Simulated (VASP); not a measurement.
VASP runs on BaF2 (fluorite) share one base input (PBE GGA, plane waves, VASP's PBE PAW potentials (set 64)) and change the settings named in each case.

### POSCAR
```
BaF2
1
    0.0000000000     3.1000000000     3.1000000000
    3.1000000000     0.0000000000     3.1000000000
    3.1000000000     3.1000000000     0.0000000000
Ba F
1 2
Direct
  0.0000000000   0.0000000000   0.0000000000
  0.2500000000   0.2500000000   0.2500000000
  0.7500000000   0.7500000000   0.7500000000
```

INCAR:
```
! general
SYSTEM  = BaF2
PREC    = Accurate
ENCUT   = 520
LREAL   = .False.
LASPH   = .True.

! electronic loop
EDIFF   = 1E-6
NELM    = 100
ALGO    = Normal
LMAXMIX = 4

! smearing
ISMEAR  = 0
SIGMA   = 0.05

! functional
GGA     = PE

! ions
ISIF    = 2

! output
LWAVE   = .False.
LCHARG  = .False.
```

**KPOINTS**
```
Regular mesh
0
G
 7 7 7
```

POTCAR, in this order: Ba_sv F (PBE.64 set). Program: vasp_std.

| change | E(σ→0) (eV/atom) | −TS (eV) |
|---|---|---|
| base run | -5.7029 | 0.0000 |
| ISMEAR = 2, SIGMA = 0.3 | -5.6993 | 0.0416 |
| SIGMA = 0.5 | -5.7029 | 0.0000 |
| ISMEAR = 1, SIGMA = 0.02 | -5.7028 | 0.0003 |
| ISMEAR = -1, SIGMA = 0.3 | -5.7029 | -0.0001 |
| SIGMA = 0.3 | -5.7029 | 0.0000 |
| SIGMA = 0.1 | -5.7029 | 0.0000 |
| ISMEAR = -5, SIGMA removed | -5.7029 | 0.0000 |
| ISMEAR = -4, SIGMA removed | -5.7029 | 0.0000 |

BaF2 is a wide-gap insulator, so its electronic entropy should vanish. The −TS term and the shifted energy at ISMEAR = 2 are artefacts of Methfessel-Paxton smearing, which can give unphysical occupations when the Fermi level is set near a band edge. They are not properties of the crystal.

Unless said otherwise, spin-orbit coupling is left out, though it shifts the bands of the heavy elements here.

Left out are runs that ran out of time, are held back, or changed the cell or the kind of run, fixed moments of cells without a moment, rows past the twelfth, gaps on odd meshes, pressures of charged cells and columns that move by less than the noise.

The compound is BaF2 in the fluorite structure. The cell was not relaxed at this level.
